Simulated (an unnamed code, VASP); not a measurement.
## Zn2Pd (Zn-Pd-Zn stack, (111) layers): VASP beside the unnamed code

Wanted: the spread between two codes on one cell, functional and k mesh. The cell is taken from a series of runs on this material, whose earlier steps may have relaxed, scaled, displaced or heated it; both programs get it as it stands.

Calculated with the unnamed code; plane waves, with VASP 6.6.1 beside it; LDA.

### 1. The starting structure

The cell holds 3 atoms: 2 Zn and 1 Pd. Cell: a = 2.655 Å, b = 2.655 Å, c = 32.784 Å, α = 90.0°, β = 90.0°, γ = 120.0°. It derives from Zn2Pd. Vacuum lies along c.

### 2. The unnamed code: zone-centre phonons, LDA

The unnamed code runs on its default PAW (the set named soft_2) files.

Second derivatives magnify differences that forces hide, and they need a tight electronic threshold.

Input file input.yaml:

```yaml
crystal:
  lattice:
    - [2.655470038, -2.7869e-06, 0.0]
    - [-1.3277326054, 2.2997059053, 0.0]
    - [0.0, 0.0, 32.7835731424]
  atoms:
    - { symbol: Zn, position: [0.0, 0.0, 0.1711212434] }
    - { symbol: Pd, position: [0.3333333333, 0.6666666667, 0.2362736657] }
    - { symbol: Zn, position: [0.6666666667, 0.3333333333, 0.301426088] }
  periodic: [true, true, false]
kpoints:
  mp_grid: { grid: [18, 18, 1] }
hamiltonian:
  xc: lda
scf:
  occupations: { method: fermi_dirac, width: 0.1 }
output:
  eigenvalues: true
phonons:
  method: dfpt
  qpoints:
    - [0, 0, 0]
    - [0.166666667, 0.0, 0.0]
    - [0.333333333, 0.0, 0.0]
    - [0.5, 0.0, 0.0]
```

The run is started by

```sh
dft run input.yaml --threads 4 --pin off --max-ram 8192MiB --backend cpu --events-out ev --progress --plain --runs-dir out
```

Numbers of over 12 decimals in the logs are rounded to 6 here.

The program printed:

```text
Warning: crystal.symmetry: narrowed to the stabiliser of the run's FFT grids — unitary ops 12 → 6. A phonons.method: dfpt run fills in the rows of the dynamical matrix that it does not solve by its symmetry operations, which is exact only for operations that map its FFT grids onto themselves: filled in by any other, the frequencies could depend on the order in which like atoms are typed, or, by more than the grids' own error, on where the crystal sits among the grids' points. Excluded: 6 operations. The run can therefore solve more perturbations, solve them on more k-points, or both, and cost more. [rest of the remark cut]
The run solves and reports these wavevectors of phonons.qpoints, in the list's order, at another value: [0.166666667, 0.0, 0.0] as [0.166667, 0.0, 0.0], [0.333333333, 0.0, 0.0] as [0.333333, 0.0, 0.0].
Engine: dft, aarch64-unknown-linux-gnu
Pseudopotentials: kind: paw
Pseudopotential: Zn, paw, valence charge 12, recommended cutoff 420 eV (normal), Zn.paw
Pseudopotential: Pd, paw, valence charge 18, recommended cutoff 420 eV (normal), Pd.paw
Functional definition: SPW92
  exchange = slater_x
  correlation = pw_c
Crystal: 3 atoms, lattice volume = 200.203 Å³
Basis set: ecut = 420 eV, 3967 PW (Γ), exchange–correlation on 36×36×450 points (8 copies of the dense FFT grid, shifted against one another)
Bands: 26, of which v1, the nominal top of the filled ones, is band 21 counted from 1 (20 counted from 0)
Symmetry: 12 space group operations
k-points: 37 of 324 (irreducible under 6 space group operations, time reversal used)
Non-local potential: Zn, projectors of the file, l = 0: 2, l = 1: 2, l = 2: 3, l = 3: 1
Non-local potential: Pd, projectors of the file, l = 0: 2, l = 1: 2, l = 2: 2, l = 3: 1
PAW form: soft (Blöchl's): semilocal exchange-correlation on the pseudo side does not see the compensation charge
PAW frozen core: Zn, regenerated for the run's functional, and the local potential with it (the file was generated under x = pbe(κ = 0.804, μ = 0.219515), c = pbe(β = 0.066725))
PAW frozen core: Pd, regenerated for the run's functional, and the local potential with it (the file was generated under x = pbe(κ = 0.804, μ = 0.219515), c = pbe(β = 0.066725))
PAW one-centre angular grid: Zn, 590 points (default); XC on 64 Gauss nodes
PAW one-centre angular grid: Pd, 590 points (default); XC on 64 Gauss nodes
Initial density: superposition of atomic densities (neutral atoms: chi_scale 0, normalization atom), corrected by the library's trained network
Initial wavefunctions: pseudopotential atomic-orbital guess
Functional: x = slater, c = lda
SCF iter   1: F=—  HF=-13337.184183 eV  |F-HF|=—  |Δ(HF+E_count)|=         —  Δρ=1.25e-2  dr2=9.19e-1  ethr=1.77e-3  ⟨swp⟩=16.1  Hψ=9042  notcnv=0
preconditioner: auto → LDOS  [metal: Δε(μ)=0.069 eV  Ē_g=9.986 eV  σ=0.100 eV  W_gap=0.17  n_scr=20 (ndim 8)  ℏωp=15.3 eV  f_vac=0.747  D(μ)=1.63/eV (n_scr^D=12)  β→1.0]
SCF iter   2: F=—  HF=-13337.123630 eV  |F-HF|=—  |Δ(HF+E_count)|=   6.06e-2  Δρ=5.36e-3  dr2=4.66e-2  ethr=1.77e-3  ⟨swp⟩=3.2  Hψ=1894  notcnv=0  defer=2
SCF iter   3: F=—  HF=-13337.114517 eV  |F-HF|=—  |Δ(HF+E_count)|=   9.11e-3  Δρ=3.03e-3  dr2=1.51e-2  ethr=1.11e-4  ⟨swp⟩=3.2  Hψ=2439  notcnv=0  defer=2
SCF iter   4: F=—  HF=-13337.111339 eV  |F-HF|=—  |Δ(HF+E_count)|=   3.18e-3  Δρ=1.07e-3  dr2=2.62e-3  ethr=3.59e-5  ⟨swp⟩=2.8  Hψ=2292  notcnv=0  defer=3
SCF iter   5: F=—  HF=-13337.110965 eV  |F-HF|=—  |Δ(HF+E_count)|=   3.74e-4  Δρ=2.12e-4  dr2=1.26e-4  ethr=6.25e-6  ⟨swp⟩=3.5  Hψ=2404  notcnv=0  defer=3
SCF iter   6: F=—  HF=-13337.111018 eV  |F-HF|=—  |Δ(HF+E_count)|=   5.26e-5  Δρ=5.95e-5  dr2=9.74e-6  ethr=2.99e-7  ⟨swp⟩=3.2  Hψ=2072  notcnv=0  defer=3
SCF iter   7: F=—  HF=-13337.111049 eV  |F-HF|=—  |Δ(HF+E_count)|=   3.09e-5  Δρ=1.67e-5  dr2=1.07e-6  ethr=2.32e-8  ⟨swp⟩=2.9  Hψ=1784  notcnv=0  defer=3
SCF iter   8: F=—  HF=-13337.111027 eV  |F-HF|=—  |Δ(HF+E_count)|=   2.20e-5  Δρ=9.47e-6  dr2=1.03e-7  ethr=2.56e-9  ⟨swp⟩=3.1  Hψ=2196  notcnv=0  defer=3
SCF iter   9: F=—  HF=-13337.111027 eV  |F-HF|=—  |Δ(HF+E_count)|=   2.49e-8  Δρ=2.62e-6  dr2=8.89e-9  ethr=2.46e-10  ⟨swp⟩=3.2  Hψ=2180  notcnv=0  defer=3
SCF iter  10: F=—  HF=-13337.111027 eV  |F-HF|=—  |Δ(HF+E_count)|=   7.05e-9  Δρ=2.81e-7  dr2=1.01e-10  ethr=2.12e-11  ⟨swp⟩=3.4  Hψ=2173  notcnv=0  defer=3
SCF iter  11: F=-13337.111027 eV  HF=-13337.111027 eV  |F-HF|=3.09e-10  |Δ(HF+E_count)|=  3.75e-10  Δρ=6.12e-8  dr2=6.29e-12  ethr=1.00e-12  ⟨swp⟩=17.5  Hψ=9380  notcnv=0
SCF 1 converged in 11 iterations: F = -13337.111027 eV  dr2 = 6.29e-12
  greatest PAW one-centre occupation: 0.998 electrons in one spin orbital (limit 2), on the Pd atom at site 1 (counted from 0), in its partial waves of l = 0
NSCF: frozen V_eff on 37 k-points
WARN: eigensolver did not converge (k=3): 1 band(s) unlocked after 2 eigensolves, warm-restarted (20 sweeps on the last) at ethr=1.96e-12 eV (storage-precision floor; scheduled 1.00e-12 eV) (lowest unlocked band 25, counted from 0; max residual 7.27e-6 eV among the unlocked bands, 7.27e-6 eV over every band; other slots of this pass that fall short are told together in one closing line; warning suppressed until the next SCF loop or pass starts)
WARN: eigensolver did not converge in 13 slots of this pass, the one above among them; of largest residual over every band (k=27): 1 band(s) unlocked (lowest unlocked band 25, counted from 0; max residual 4.40e-3 eV among the unlocked bands, 4.40e-3 eV over every band); of lowest unlocked band (k=3): band 25
NSCF: frozen V_eff on 164 k-points
DFPT response loops at q = (0, 0, 0) (fractional): preconditioner auto → none (partly filled bands, converged f_vac=0.747); β = 0.50; Broyden in place of MSR1
NSCF: frozen V_eff on 648 k-points
DFPT response loops at q = (0.166667, 0, 0) (fractional): mixed as the last ones told, above
NSCF: frozen V_eff on 648 k-points
DFPT response loops at q = (0.333333, 0, 0) (fractional): mixed as the last ones told, above
NSCF: frozen V_eff on 328 k-points
DFPT response loops at q = (0.5, 0, 0) (fractional): mixed as the last ones told, above
SCF converged after 11 iterations
Free energy (F): -13337.111027 eV
Harris-Foulkes:  -13337.111027 eV  (|F-HF|=3.09e-10)
Internal energy: -13337.056602 eV  (E = F + TS)
E sigma→0 (E₀):  -13337.083815 eV
Entropy (-TS):   -0.054424 eV (-18.141 meV/atom)
Fermi energy:    -4.789623 eV
--- Per-component energies (eV) ---
  E_band       = -864.620333
  E_kinetic    = 780.215310
  E_local      = -168950.950920  (includes V_loc(G=0)·N_el)
  E_nonlocal   = 1450.530489
  E_hartree    = 83648.264676
  E_xc         = -440.668521
  E_vxc        = -320.776968  (∫ρ·V_xc dr)
  E_paw        = -7130.579768  (= ΣΔE_a)
  E_vpaw       = -1120.166624  (= ΣTr[D̂ρ^β])
  E_aug_tail   = -0.000589  (compensation charges beyond the density's cutoff)
  E_ewald      = 77302.337704
  E_core_change = 3.795016  (= ΣΔE_core)
  E_smearing   = -0.054424  (= −TS)
  E_closure    = 0.000000  (closes the sum)
  Σ components = -13337.111027   (vs F -13337.111027, Δ=0.00e0)
--- Band table (eV; the first three rows and the last of 37) ---
  k-point 0: bands = [... 17 lower, -7.9759, -7.9759, -7.3351, -6.1698, -6.1698, -5.6578, -0.8364 (-0.8372°), -0.3599, ... 1 higher]
  k-point 1: bands = [... 17 lower, -8.0323, -7.9006, -7.2480, -6.4647, -6.1885, -5.2838, -0.7595 (-0.7602°), -0.2658, ... 1 higher]
  k-point 2: bands = [... 17 lower, -8.1741, -7.6791, -7.0002, -6.8445, -6.2420, -4.6585, -0.5292 (-0.5298°), 0.0148, ... 1 higher]
  k-point 36: bands = [... 17 lower, -8.2218, -7.3148, -2.6811, -2.3654, -2.3654, -1.8524, -1.1572, -1.1572, ... 1 higher]
  ° read free of the cell's end (the report's vacuum.weakly_bound_levels)
--- Phonons (Γ-DFPT): 6 representative perturbations + reference (Σ response iterations 30) ---
  ASR residual: 1.723e-4 → 0.000e0 eV/Å²; symmetrization residual: 2.496e-5 eV/Å²
  The last average, over the group as it would stand without the narrowing to the FFT grids, took up to 1.224e-5 eV/Å² of the zone centre's force constants
  ASR residual per site (eV/Å²): 2.61e-5 1.72e-4 5.38e-5
  Γ frequencies (cm⁻¹): 0.00 0.00 0.00 62.22 62.22 85.82 85.82 136.88 187.96
  non-analytic LO–TO correction: not included (Born effective charges unavailable; polar crystals: no LO–TO splitting at Γ)
--- Phonons (arbitrary-q DFPT): 4 explicit q-points ---
  q = [0, 0, 0] (of the zone-centre solve; hermiticity 6.17e-6, symmetrization 1.64e-6, taken by the last average 1.61e-6): -0.00 -0.00 0.00 62.22 62.22 85.82 85.82 136.88 187.96
  q = [0.166667, 0, 0] (6 solved perturbations in 1485 linear systems a pass and spin channel, the states on 324 of 324 k-point pairs; hermiticity 1.33e-5, symmetrization 8.58e-9, taken by the last average 3.14e-6): 33.23 56.75 78.84 80.16 99.04 107.73 123.46 163.13 184.71
  q = [0.333333, 0, 0] (6 solved perturbations in 1485 linear systems a pass and spin channel, the states on 324 of 324 k-point pairs; hermiticity 4.22e-6, symmetrization 3.37e-9, taken by the last average 8.45e-7): 66.18 93.95 104.18 118.66 128.17 142.31 164.12 186.44 240.17
  q = [0.5, 0, 0] (6 solved perturbations in 765 linear systems a pass and spin channel, the states on 164 of 324 k-point pairs; hermiticity 3.24e-6, symmetrization 9.86e-10, taken by the last average 2.66e-6): 57.87 107.02 115.49 127.19 132.38 159.23 185.95 197.04 274.11
  sum rule: each row above includes the acoustic sum rule's correction from the zone centre's row sums; it moved no ω² by more than (0.66 cm⁻¹)²
```

Run time: 9.6 min. Hardware: 4 threads of Arm Neoverse V2, shared host; peak memory 3.3 GiB.

Reading the cycles: dr2 is the Hartree energy of the density residual (eV), the measure of convergence; HF is the Harris–Foulkes estimate of the energy, which meets the free energy F at convergence.

[end of part 1 of 2]

[Lines on the potential files, build, host, timing and source positions are cut from VASP's logs without a mark.]

[Logs are printed without paths, hosts, clocks, repeated set-up lines and the standing remarks that a program may print on its own settings, such as how far it seeks lower states.]

[Hosts, paths, dates, database ids (printed as entryN), source tags and the programs' standing remarks are cut or masked in the printed files.]

[VASP runs that did not converge can be left out without a line of their own.]
